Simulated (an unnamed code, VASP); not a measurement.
# PtSe2: VASP beside the unnamed code, part 2 of 2

Wanted: the spread between two codes on one cell, functional and k mesh. Of the first pair: The structure shown is the start of the unnamed-code relaxation below; VASP solves that cell, so the two are compared at the walk's first step.

VASP 6.6.1 and the unnamed code.

So far: The starting structure; the unnamed code: relaxation, r2SCAN with D3(BJ); VASP: single point, r2SCAN with D3(BJ), start cell, pair 1.

## Step 3: VASP: single point, r2SCAN with D3(BJ), start cell, pair 1 (continued)

Level of this step: r2SCAN with D3(BJ); plane waves and PAW (Se, Pt) (VASP).

Numbers of over 12 decimals in the logs are rounded to 6 here.

Parts of OUTCAR (step 3):

```text
ion  position               nearest neighbor table
   1  0.333  0.667  0.000-   3 2.47   3 2.47   3 2.47
   2  0.667  0.333  0.512-   3 2.47   3 2.47   3 2.47
   3  0.000  0.000  0.256-   2 2.47   1 2.47   2 2.47   1 2.47   2 2.47   1 2.47

  LATTYP: Found a hexagonal cell.
 ALAT       =     3.6400000000
 C/A-ratio  =     1.3956043956

 Subroutine GETGRP returns: Found 12 space group operations
 (whereof  6 operations were pure point group operations)

The static configuration has the point symmetry C_3v.
 The point group associated with its full space group is D_3d.

 Found     50 irreducible k-points:

   k-points           NKPTS =     50   k-points in BZ     NKDIM =     50   number of bands    NBANDS=     17

   dimension x,y,z NGX =    28 NGY =   28 NGZ =   36
   dimension x,y,z NGXF=    56 NGYF=   56 NGZF=   72

   ENCUT  =  440.0 eV  32.34 Ry    5.69 a.u.   6.23  6.23  8.69*2*pi/ulx,y,z

   NELECT =      22.0000    total number of electrons

 k-points in reciprocal lattice and weights: Automatic mesh
   0.00000000  0.00000000  0.00000000       0.003
   0.12500000  0.00000000  0.00000000       0.016
   0.25000000  0.00000000  0.00000000       0.016
   0.37500000 -0.00000000  0.00000000       0.016
   0.50000000  0.00000000  0.00000000       0.008
   0.12500000  0.12500000  0.00000000       0.016
   0.25000000  0.12500000  0.00000000       0.031
   0.37500000  0.12500000  0.00000000       0.031
   0.25000000  0.25000000  0.00000000       0.016
[...]
0.25000000  0.25000000  0.50000000       0.016
   0.37500000  0.25000000  0.50000000       0.016

 average (electrostatic) potential at core
       1 -56.7331       2 -56.7331       3 -73.8447

 E-fermi :   7.0940

 k-point     1 :       0.0000    0.0000    0.0000
  band No.  band energies     occupation
    ...
      6       2.4567      2.00000
      7       2.4567      2.00000
      8       3.8911      2.00000
      9       5.8066      2.00000
     10       5.8066      2.00000
     11       7.3140      0.00000
     12       8.4626      0.00000
     13       8.4626      0.00000
     14      10.9889      0.00000
     15      12.0584      0.00000
    ...

 k-point     2 :       0.1250    0.0000    0.0000
  band No.  band energies     occupation
    ...
      7       2.3352      2.00000
      8       3.5963      2.00000
      9       5.1842      2.00000
     10       5.6195      2.00000
     11       6.6783      2.00000
     12       8.4133      0.00000
     13       8.5273      0.00000
     14      12.0689      0.00000
     15      12.9602      0.00000
     16      14.3919      0.00000
    ...

 k-point     3 :       0.2500    0.0000    0.0000
  band No.  band energies     occupation
    ...
      7       2.1858      2.00000
      8       3.0506      2.00000
      9       4.5071      2.00000
     10       4.9818      2.00000
     11       5.4331      2.00000
     12       8.4689      0.00000
     13       8.8583      0.00000
     14      12.2299      0.00000
     15      14.0572      0.00000
     16      15.2907      0.00000
    ...

 Edisp (eV)   -0.70134

  Total       3.63249     3.63249     2.04547     0.00000     0.00000     0.00000
  in kB      99.84302    99.84299    56.22208     0.00000     0.00000     0.00000
  external pressure =       85.30 kB  Pullay stress =        0.00 kB

  energy-cutoff  :      440.00
  volume of cell :       58.29
      direct lattice vectors                 reciprocal lattice vectors
     3.640000000  0.000000000  0.000000000     0.274725275  0.158612735  0.000000000
    -1.820000000  3.152332000  0.000000000     0.000000000  0.317225470  0.000000000
     0.000000000  0.000000000  5.080000000     0.000000000  0.000000000  0.196850394

 POSITION                                       TOTAL-FORCE (eV/Angst)
 -----------------------------------------------------------------------------------
      0.00000      2.10155      0.00000        -0.000000      0.000000     -0.447467
      1.82000      1.05078      2.60000        -0.000000      0.000000      0.447467
      0.00000      0.00000      1.30000         0.000000      0.000000      0.000000
 -----------------------------------------------------------------------------------
    total drift:                               -0.000000      0.000000      0.000012

  FREE ENERGIE OF THE ION-ELECTRON SYSTEM (eV)
  ---------------------------------------------------
  free  energy   TOTEN  =       -82.0160234768 eV

  energy  without entropy=      -82.0159627515  energy(sigma->0) =      -82.01599311

 total charge
# of ion       s       p       d       tot
------------------------------------------
    1        1.483   2.316   0.076   3.875
    2        1.483   2.316   0.076   3.875
    3        0.700   0.766   8.039   9.505
--------------------------------------------------
tot          3.667   5.399   8.190  17.256

[... 3 further parts left out ...]
```

The k-mesh is coarse for a metal. The PAW data sets were made with PBE, which is usual practice but a small mismatch for other functionals.

## Step 4: Differences

Known differences besides the potentials themselves: VASP keeps PBE cores, the unnamed code makes them for the functional; fixed occupations in the unnamed code, narrow Gaussian smearing in VASP; the data sets hold 50 valence electrons in the unnamed code (on its default PAW (the set named soft_2) files) and 22 in VASP; the cutoff is 500 eV in the unnamed code and 440 eV in VASP. Total energies have different zeros and are not compared.

Forces (eV/Å; atoms numbered as in POSCAR):

| atom | unnamed code x, y, z | VASP x, y, z |
| --- | --- | --- |
| Se1 | 0.000, 0.000, -0.415 | 0.000, 0.000, -0.447 |
| Se2 | 0.000, 0.000, 0.415 | 0.000, 0.000, 0.447 |
| Pt3 | 0.000, 0.000, 0.000 | 0.000, 0.000, 0.000 |

The forces differ by 15 meV/Å r.m.s., which is 7.2 % of the r.m.s. force of 0.211 eV/Å (both taken over all components).

## Step 5: unnamed code: relaxation, r2SCAN with D3(BJ)

This run makes the geometry at which the two programs are then compared. The cell compared in this pair holds 63.73 Å³, against 58.29 Å³ for the pair before.

The structure compared here is the end of the unnamed-code relaxation.

This is the run of step 2 again, met here at its other cell.

## Step 6: VASP: single point, r2SCAN with D3(BJ), cell relaxed in part, pair 2

The same cell, functional and mesh now go to VASP, with its own data sets.

Input file INCAR:

```
SYSTEM = PtSe2
PREC = Accurate
ENCUT = 550
EDIFF = 1E-06
NELM = 120
ISMEAR = 0
SIGMA = 0.01
LREAL = .FALSE.
ALGO = Normal
METAGGA = R2SCAN
IVDW = 12
VDW_S6 = 1
VDW_S8 = 0.78981345
VDW_A1 = 0.49484001
VDW_A2 = 5.73083694
LASPH = .TRUE.
NBANDS = 17
LORBIT = 11
LWAVE = .FALSE.
LCHARG = .FALSE.
ISIF = 2
GGA_COMPAT = .FALSE.
EFERMI = MIDGAP
LMIXTAU = .TRUE.
KPAR = 2
```

Input file POSCAR:

```
PtSe2
1.0
    3.6400000000      0.0000000000      0.0000000000
   -1.8200000000      3.1523324698      0.0000000000
    0.0000000000      0.0000000000      5.5542093975
Se Pt
2 1
Direct
    0.3333333333      0.6666666667      0.0136708289
    0.6666666667      0.3333333333      0.4981401947
    0.0000000000      0.0000000000      0.2559055118
```

Input file KPOINTS:

```
Automatic mesh
0
Gamma
8 8 6
0 0 0
```

Potentials, in the order of the species: Se and Pt (PBE family, release 64).

Launch:

```bash
mpirun -np 2 vasp_std
```

Output:

```text
[banner, memory and clock lines left out]
running    2 mpi-ranks, on    1 nodes
[...]
[... a notice as in an earlier step ...]

 LDA part: xc-table for (None), standard interpolation
 POSCAR, INCAR and KPOINTS ok, starting setup
[...]
entering main loop
       N       E                     dE             d eps       ncg     rms          rms(c)
DAV:   1     0.427311899729E+02    0.42731E+02   -0.10877E+04  1700   0.123E+03
DAV:   2    -0.825937696385E+02   -0.12532E+03   -0.12221E+03  2166   0.222E+02
DAV:   3    -0.874654205512E+02   -0.48717E+01   -0.48495E+01  2138   0.458E+01
DAV:   4    -0.874974993433E+02   -0.32079E-01   -0.32072E-01  2065   0.400E+00
[...]
DAV:  14    -0.814359989730E+02   -0.37104E-04   -0.87659E-05  1889   0.660E-02    0.134E-02
DAV:  15    -0.814360439448E+02   -0.44972E-04   -0.19587E-05  1749   0.479E-02    0.425E-03
DAV:  16    -0.814360448611E+02   -0.91630E-06   -0.10109E-06  1505   0.990E-03
   1 F= -.82074271E+02 E0= -.82074271E+02  d E =-.931193E-91
```

Hardware: 2 MPI ranks of Intel Xeon Platinum 8375C at 2.90GHz (Ice Lake), shared host.

OUTCAR, selected parts (step 6):

```text
 Edisp (eV)   -0.63823

  Total       1.64353     1.64353     0.03809     0.00000    -0.00000     0.00000
  in kB      41.31743    41.31743     0.95757     0.00000    -0.00000     0.00000
  external pressure =       27.86 kB  Pullay stress =        0.00 kB

 POSITION                                       TOTAL-FORCE (eV/Angst)
 -----------------------------------------------------------------------------------
     -0.00000      2.10155      0.07593         0.000000     -0.000000     -0.017817
      1.82000      1.05078      2.76677        -0.000000      0.000000      0.017817
      0.00000      0.00000      1.42135         0.000000     -0.000000      0.000000
 -----------------------------------------------------------------------------------
    total drift:                                0.000000      0.000000      0.000000

  FREE ENERGIE OF THE ION-ELECTRON SYSTEM (eV)
  ---------------------------------------------------
  free  energy   TOTEN  =       -82.0742707489 eV

  energy  without entropy=      -82.0742707489  energy(sigma->0) =      -82.07427075

[... 1 part as in an earlier step ...]

[... 2 further parts left out ...]
[key lines of the parts left out:]
E-fermi :   5.7226
```

The gap is read on the k-mesh alone, so it is an upper bound where the band edges lie off the mesh.

## Step 7: Comparison

What differs besides the data sets and the points named for the pairs above, as far as they apply: the data sets hold 50 valence electrons in the unnamed code (on its default PAW (the set named soft_2) files) and 22 in VASP; the cutoff is 500 eV in the unnamed code and 550 eV in VASP; the unnamed code's pressure holds a Pulay correction, VASP's none. Total energies have different zeros and are not compared.

Compared:

| quantity | unnamed code | VASP | difference |
| --- | --- | --- | --- |
| pressure (GPa) | 2.68 | 2.79 | -0.11 |
| gap on the k mesh (eV) | 0.296 | 0.283 | +0.012 |

The largest component of a force difference here is 16 meV/Å. A gap on the mesh is an upper bound, since the band edges may lie between its points; neither run holds spin-orbit coupling, which can move the band edges of a compound of Pt.

## Step 8: What came out

- r.m.s. force difference (single point, r2SCAN with D3(BJ), start cell, pair 1): 7.2 % of the r.m.s. force
- difference in gap on the k mesh (single point, r2SCAN with D3(BJ), cell relaxed in part, pair 2): 0.012 eV
- r.m.s. force difference (single point, r2SCAN with D3(BJ), cell relaxed in part, pair 2): 7.4 meV/Å

In words: The r.m.s. force difference is 7.2 % of the r.m.s. force (single point, r2SCAN with D3(BJ), start cell, pair 1), beyond the 3 % picked in this series as the mark of a large difference. The data sets hold unlike numbers of valence electrons (50 in the unnamed code and 22 in VASP), so part of the differences may come from the potentials. What causes the difference of the single point, r2SCAN with D3(BJ), start cell, pair 1 pair stays open here. How closely two codes agree says nothing of how well the functional describes the real material.

[Lines on the potential files, build, host, timing and source positions are cut from VASP's logs without a mark.]

[Logs are printed without paths, hosts, clocks, repeated set-up lines and the standing remarks that a program may print on its own settings, such as how far it seeks lower states.]

[Hosts, paths, dates, database ids (printed as entryN), source tags and the programs' standing remarks are cut or masked in the printed files.]

[VASP runs that did not converge can be left out without a line of their own.]
